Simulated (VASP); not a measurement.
# BiWO3 (Pm-3m) in VASP: single point with LDA

Aim: the single point of BiWO3 with LDA.

Everything below comes from runs of VASP 6.6.1. Logs are shortened: lines on timing, memory, paths and dates and some standing lists are left out, and cuts for length are marked.

### Step 1. The structure

The structure is cubic, space group Pm-3m (No. 221). Conventional cell: a = 3.963 Å, b = 3.963 Å, c = 3.963 Å, α = 90.00°, β = 90.00°, γ = 90.00°. Bi (site symmetry m-3m) is surrounded by 12 O at 2.80 Å. Around W (site symmetry m-3m) lie 6 O at 1.98 Å. O (site symmetry 4/mmm) has 2 W at 1.98 Å as nearest neighbours.

The cell was built by a generator and needn't be a form met in nature.

### Step 2. Single point, LDA

File INCAR:

```
SYSTEM = BiWO3
ALGO = Normal
EDIFF = 1E-6
ENCUT = 520
ISIF = 2
ISMEAR = 0
LASPH = .TRUE.
LCHARG = .TRUE.
LELF = .TRUE.
LREAL = .FALSE.
LVHAR = .TRUE.
LWAVE = .FALSE.
NBANDS = 32
NELM = 80
PREC = Accurate
SIGMA = 0.08
```

File KPOINTS:

```
k-points
0
G
  6 6 6
  0 0 0
```

File POSCAR:

```
BiWO3
1.0
    0.0000000000     -3.9625559600      0.0000000000
    0.0000000000      0.0000000000      3.9625559600
   -3.9625559600      0.0000000000      0.0000000000
Bi W O
1 1 3
Direct
    0.0000000000      0.0000000000      0.0000000000
    0.5000000000      0.5000000000      0.5000000000
    0.5000000000      0.5000000000      0.0000000000
    0.5000000000      0.0000000000      0.5000000000
    0.0000000000      0.5000000000      0.5000000000
```

Potentials or basis: VASP PAW LDA potentials, release 64 (Bi_d, W_sv, O).

Command:

```sh
$ cat potpaw_LDA.64/Bi_d/POTCAR potpaw_LDA.64/W_sv/POTCAR potpaw_LDA.64/O/POTCAR > POTCAR
$ mpirun -np 1 vasp_std > vasp.out
```

OUTCAR:

```text
SYSTEM = BiWO3
   EDIFF = 1E-6
   ENCUT = 520
   ISIF = 2
   ISMEAR = 0
   LASPH = .TRUE.
   LREAL = .FALSE.
   NELM = 80
   PREC = Accurate

 ion  position               nearest neighbor table
   1  0.000  0.000  0.000-   3 2.80   4 2.80   5 2.80   4 2.80   5 2.80   3 2.80   5 2.80   5 2.80
                             3 2.80   4 2.80   4 2.80   3 2.80   2 3.43   2 3.43   2 3.43   2 3.43
   2  0.500  0.500  0.500-   3 1.98   4 1.98   5 1.98   3 1.98   4 1.98   5 1.98   1 3.43   1 3.43
                             1 3.43   1 3.43   1 3.43   1 3.43   1 3.43   1 3.43
   3  0.500  0.500  0.000-   2 1.98   2 1.98   1 2.80   1 2.80   1 2.80   1 2.80
   4  0.500  0.000  0.500-   2 1.98   2 1.98   1 2.80   1 2.80   1 2.80   1 2.80
   5  0.000  0.500  0.500-   2 1.98   2 1.98   1 2.80   1 2.80   1 2.80   1 2.80

  LATTYP: Found a simple cubic cell.
 ALAT       =     3.9625559600

  Lattice vectors:

 A1 = (   0.0000000000,  -3.9625559600,   0.0000000000)
 A2 = (   0.0000000000,   0.0000000000,   3.9625559600)
 A3 = (  -3.9625559600,   0.0000000000,   0.0000000000)

Analysis of symmetry for initial positions (statically):
=====================================================================
 Subroutine PRICEL returns:
 Original cell was already a primitive cell.

 Routine SETGRP: Setting up the symmetry group for a
 simple cubic supercell.

 Subroutine GETGRP returns: Found 48 space group operations
 (whereof 48 operations were pure point group operations)
 out of a pool of 48 trial point group operations.

The static configuration has the point symmetry O_h .

Analysis of symmetry for dynamics (positions and initial velocities):
=====================================================================
 Subroutine PRICEL returns:
 Original cell was already a primitive cell.

 Routine SETGRP: Setting up the symmetry group for a
 simple cubic supercell.

 Subroutine GETGRP returns: Found 48 space group operations
 (whereof 48 operations were pure point group operations)
 out of a pool of 48 trial point group operations.

The dynamic configuration has the point symmetry O_h .

 Subroutine INISYM returns: Found 48 space group operations
 (whereof 48 operations are pure point group operations),
 and found     1 'primitive' translations

----------------------------------------------------------------------------------------

                                     Primitive cell

  volume of cell :      62.2195

  direct lattice vectors                    reciprocal lattice vectors
     0.000000000 -3.962555960  0.000000000     0.000000000 -0.252362367  0.000000000
     0.000000000  0.000000000  3.962555960     0.000000000  0.000000000  0.252362367
    -3.962555960  0.000000000  0.000000000    -0.252362367  0.000000000  0.000000000

  length of vectors
     3.962555960  3.962555960  3.962555960     0.252362367  0.252362367  0.252362367

  position of ions in fractional coordinates (direct lattice)
     0.000000000  0.000000000  0.000000000
     0.500000000  0.500000000  0.500000000
     0.500000000  0.500000000  0.000000000
     0.500000000  0.000000000  0.500000000
     0.000000000  0.500000000  0.500000000

  ion indices of the primitive-cell ions
   primitive index   ion index
                 1           1
                 2           2
                 3           3
                 4           4
                 5           5

----------------------------------------------------------------------------------------

 KPOINTS: k-points

Automatic generation of k-mesh.
 Grid dimensions read from file:
 generate k-points for:    6    6    6

 Generating k-lattice:

  Cartesian coordinates                     Fractional coordinates (reciprocal lattice)
     0.000000000 -0.042060394  0.000000000     0.166666667  0.000000000  0.000000000
     0.000000000  0.000000000  0.042060394     0.000000000  0.166666667  0.000000000
    -0.042060394  0.000000000  0.000000000     0.000000000  0.000000000  0.166666667

  Length of vectors
     0.042060394  0.042060394  0.042060394

  Shift w.r.t. Gamma in fractional coordinates (k-lattice)
     0.000000000  0.000000000  0.000000000

 Subroutine IBZKPT returns following result:
 ===========================================

 Found     20 irreducible k-points:

 Following reciprocal coordinates:
            Coordinates               Weight
  0.000000  0.000000  0.000000      1.000000
  0.166667  0.000000  0.000000      6.000000
  0.333333  0.000000  0.000000      6.000000
  0.500000  0.000000  0.000000      3.000000
  0.166667  0.166667  0.000000     12.000000
  0.333333  0.166667  0.000000     24.000000
[... 12 lines left out ...]
  0.500000  0.500000  0.333333      6.000000
  0.500000  0.500000  0.500000      1.000000
   k-points           NKPTS =     20   k-points in BZ     NKDIM =     20   number of bands    NBANDS=     32
   number of dos      NEDOS =    301   number of ions     NIONS =      5
   total plane-waves  NPLWV =  27000
   dimension x,y,z NGX =    30 NGY =   30 NGZ =   30
   dimension x,y,z NGXF=    60 NGYF=   60 NGZF=   60
   ions per type =               1   1   3
   NGX,Y,Z   is equivalent  to a cutoff of  12.59, 12.59, 12.59 a.u.
   NGXF,Y,Z  is equivalent  to a cutoff of  25.17, 25.17, 25.17 a.u.
 SYSTEM =  BiWO3
   PREC   = accura    normal or accurate (medium, high low for compatibility)
   ISTART =      0    job   : 0-new  1-cont  2-samecut
   ICHARG =      2    charge: 1-file 2-atom 10-const
   ISPIN  =      1    spin polarized calculation?
   LNONCOLLINEAR =      F non collinear calculations
   LSORBIT =      F    spin-orbit coupling
   LASPH  =      T    aspherical Exc in radial PAW
   ENCUT  =  520.0 eV  38.22 Ry    6.18 a.u.   7.37  7.37  7.37*2*pi/ulx,y,z
   NELM   =     80;   NELMIN=  2; NELMDL= -5     # of ELM steps
   EDIFF  = 0.1E-05   stopping-criterion for ELM
   LREAL  =      F    real-space projection
   EDIFFG = 0.1E-04   stopping-criterion for IOM
   NSW    =      0    number of steps for IOM
   IBRION =     -1    ionic relax: 0-MD 1-quasi-New 2-CG
   NFREE  =      0    steps in history (QN), initial steepest desc. (CG)
   ISIF   =      2    stress and relaxation
   ISYM   =      2    0-nonsym 1-usesym 2-fastsym
   POTIM  = 0.5000    time-step for ionic-motion
   TEBEG  =    0.0;   TEEND  =   0.0 temperature during run
   PSTRESS=    0.0 pullay stress
   NELECT =      47.0000    total number of electrons
   NUPDOWN=      -1.0000    fix difference up-down
   EMIN   =  10.00;   EMAX   =-10.00  energy-range for DOS
   EFERMI =   0.00;   METHOD = LEGACY
   ISMEAR =     0;   SIGMA  =   0.08  broadening in eV -4-tet -1-fermi 0-gaus
   EFERMI_NEDOS =   21; number of points for ismear=-14 and -15
   IALGO  =     38    algorithm
   IMIX   =      4    mixing-type and parameters
     AMIX     =   0.40;   BMIX     =  1.00
     AMIX_MAG =   1.60;   BMIX_MAG =  1.00
  volume/ion in A,a.u.               =      12.44        83.98
  Fermi-wavevector in a.u.,A,eV,Ry     =   1.490958  2.817502 30.245144  2.222955
  Thomas-Fermi vector in A             =   2.603674
   LORBIT       =      0    0 simple, 1 ext, 2 COOP (PROOUT), +10 PAW based schemes
   GGA     = CA    functional components
   LHFCALC =     F    Hartree Fock is set to
   AEXX    =    0.0000 exact exchange contribution
   IVDW    =     0    specifies the selected vdW correction
   LEPSILON=     F    determine dielectric tensor
   LRPA    =     F    only Hartree local field effects (RPA)
 non-spin polarized calculation
 Gauss-broadening in eV      SIGMA  =   0.08
  energy-cutoff  :      520.00
  volume of cell :       62.22
 maximum number of plane-waves:      1743
 NGX is ok and might be reduce to    30
   NGX = 15   NGY = 15   NGZ = 15

 number of electron      46.9999994 magnetization

 Free energy of the ion-electron system (eV)
  ---------------------------------------------------
  ext. energy  EPLUGINS =         0.00000000
  ---------------------------------------------------
  free energy    TOTEN  =       -42.30240266 eV

  energy without entropy =      -42.29526786  energy(sigma->0) =      -42.29883526

 E-fermi :   9.9198     XC(G=0): -12.4960

 val. band max:        9.8602285926   @ k =   0.5000   0.3333   0.1667
 cond. band min:       9.9644121043   @ k =   0.5000   0.5000   0.0000
 fundamental gap:      0.1041835116
 Fermi energy:         9.9197851224

 k-point     1 :       0.0000    0.0000    0.0000
  band No.  band energies     occupation
      1     -65.7915      2.00000
      2     -30.3398      2.00000
      3     -30.3398      2.00000
      4     -30.3398      2.00000
      5     -14.3619      2.00000
      6     -14.3619      2.00000
[... 24 lines left out ...]
     31      15.7370      0.00000
     32      15.7370      0.00000

 k-point     2 :       0.1667    0.0000    0.0000
  band No.  band energies     occupation
      1     -65.7914      2.00000
      2     -30.3550      2.00000
      3     -30.3391      2.00000
      4     -30.3391      2.00000
      5     -14.3559      2.00000
      6     -14.3484      2.00000
[... 24 lines left out ...]
     31      16.1418      0.00000
     32      16.5923      0.00000

 k-point     3 :       0.3333    0.0000    0.0000
  band No.  band energies     occupation
      1     -65.7912      2.00000
      2     -30.3854      2.00000
      3     -30.3378      2.00000
      4     -30.3378      2.00000
      5     -14.3440      2.00000
      6     -14.3217      2.00000
[... 24 lines left out ...]
     31      17.0813      0.00000
     32      17.9690      0.00000

 k-point     4 :       0.5000    0.0000    0.0000
  band No.  band energies     occupation
      1     -65.7911      2.00000
      2     -30.4005      2.00000
      3     -30.3372      2.00000
      4     -30.3372      2.00000
      5     -14.3380      2.00000
      6     -14.3165      2.00000
[... 514 lines left out ...]
     31      18.0257      0.00000
     32      18.6939      0.00000

 k-point    19 :       0.5000    0.5000    0.3333
  band No.  band energies     occupation
      1     -65.7904      2.00000
      2     -30.3952      2.00000
      3     -30.3952      2.00000
      4     -30.3796      2.00000
      5     -14.3666      2.00000
      6     -14.3503      2.00000
[... 24 lines left out ...]
     31      18.0348      0.00000
     32      18.0349      0.00000

 k-point    20 :       0.5000    0.5000    0.5000
  band No.  band energies     occupation
      1     -65.7903      2.00000
      2     -30.3945      2.00000
      3     -30.3945      2.00000
      4     -30.3945      2.00000
      5     -14.3610      2.00000
      6     -14.3610      2.00000
[... 24 lines left out ...]
     31      16.9877      0.00000
     32      18.2954      0.00000

------------------------ aborting loop because EDIFF is reached ----------------------------------------

  FORCE on cell =-STRESS in cart. coord.  units (eV):
  Direction    XX          YY          ZZ          XY          YZ          ZX
  --------------------------------------------------------------------------------------
  -------------------------------------------------------------------------------------
  Total        0.7579151      0.7579151      0.7579151      0.0000000      0.0000000      0.0000000
  in kB       19.5166341     19.5166341     19.5166341      0.0000000      0.0000000      0.0000000
  external PRESSURE =      19.5166341 kB  Pullay stress =       0.0000000 kB

 VOLUME and BASIS-vectors are now :
 -----------------------------------------------------------------------------
  energy-cutoff  :      520.00
  volume of cell :       62.22
      direct lattice vectors                 reciprocal lattice vectors
     0.000000000 -3.962555960  0.000000000     0.000000000 -0.252362367  0.000000000
     0.000000000  0.000000000  3.962555960     0.000000000  0.000000000  0.252362367
    -3.962555960  0.000000000  0.000000000    -0.252362367  0.000000000  0.000000000

 POSITION                                       TOTAL-FORCE (eV/Angst)
 -----------------------------------------------------------------------------------
      0.00000      0.00000      0.00000         0.000000      0.000000      0.000000
     -1.98128     -1.98128      1.98128         0.000000      0.000000      0.000000
      0.00000     -1.98128      1.98128         0.000000      0.000000      0.000000
     -1.98128     -1.98128      0.00000         0.000000      0.000000      0.000000
     -1.98128      0.00000      1.98128         0.000000      0.000000      0.000000
 -----------------------------------------------------------------------------------
    total drift:                                0.000000     -0.000000      0.000000

  FREE ENERGIE OF THE ION-ELECTRON SYSTEM (eV)
  ---------------------------------------------------
  free  energy   TOTEN  =       -42.3024026618 eV

  energy  without entropy=      -42.2952678562  energy(sigma->0) =      -42.29883526
```

Run time: 27 s. Hardware: 1 thread of Intel Xeon Platinum 8375C at 2.90GHz (Ice Lake), shared host; peak memory 0.17 GiB.

Results:

- Free energy: -42.3024 eV
- Pressure: 2.0 GPa
- Band gap on the k mesh: none (metal or under the smearing width)

Caveat: spin-orbit coupling is left out, which moves the levels of the heavy elements; an odd number of electrons without spin polarisation forces a metal; a magnetic or distorted state may lie lower.
